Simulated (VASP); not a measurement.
Given:

```
CELL_PARAMETERS angstrom
      0.00000     2.78387     2.78387
      2.78387     0.00000     2.78387
      2.78387     2.78387     0.00000
ATOMIC_POSITIONS crystal
  Li 0.25000 0.25000 0.25000
  Li 0.75000 0.75000 0.75000
  S  0.00000 0.00000 0.00000
```

Method: LDA (Ceperley-Alder, Perdew-Zunger), VASP's LDA PAW potentials (set 64) (plane waves; VASP 6.6.1). Numerical set-up: 520 eV cut-off, 7×7×7 Γ-centred mesh, Gaussian smearing of 0.010 eV, potentials Li_sv S.

Problem. Give the electronic dielectric tensor ε∞ (DFPT, local fields included).

Solution. 
```
4.02  0.00  0.00
0.00  4.02  0.00
0.00  0.00  4.02
```

Problem. Give the Born effective charges.

Solution. 
| atom | Z*xx | Z*yy | Z*zz | mean |
|---|---|---|---|---|
| Li1 | 0.92 | 0.92 | 0.92 | 0.92 |
| Li2 | 0.92 | 0.92 | 0.92 | 0.92 |
| S3 | -1.83 | -1.83 | -1.83 | -1.83 |

Problem. And the static tensor with the ions free?

Solution. 
```
7.18  0.00  0.00
0.00  7.18  0.00
0.00  0.00  7.18
```

Problem. Which frequencies do the optical Γ-point modes have (no LO-TO splitting)?

Solution. 351 (×3), 409 (×3) cm⁻¹.

The compound is Li2S in the antifluorite structure. It was relaxed first, which changed the volume by -8 %.
